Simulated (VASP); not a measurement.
Data:

```xyz
2
Lattice="4.0213 -2.1929 -0.0019 4.0213 2.1929 -0.0019 2.8271 0.0000 3.6038" Properties=species:S:1:pos:R:3 pbc="T T T"
Sb     2.6322     0.0000     0.8387
Sb     8.3374     0.0000     2.7613
```

The numbers are results of PBE GGA, VASP's PBE PAW potentials (set 64) (plane waves; VASP), not measurements. Settings: 480 eV cut-off, 8×8×8 Γ-centred mesh, Gaussian smearing of 0.050 eV, potentials Sb.

Unless said otherwise, spin-orbit coupling is left out, though it shifts the bands of the heavy elements here.

Task: What does the run give for the energy per atom (σ→0), pressure, largest force, band gap (on the k-mesh) with the smallest direct gap where there is one?

Result: 
The band gap (on the k-mesh) is none (metal, semimetal or under 0.01 eV). The energy per atom (σ→0) is -4.130 eV/atom and the pressure is -10.6 kbar. The largest force is 0.379 eV/Å.

The absolute energy has meaning only against runs of the same code, potentials and settings.

The compound is Sb in the a7 structure. This cell was strained or had an atom moved on purpose.
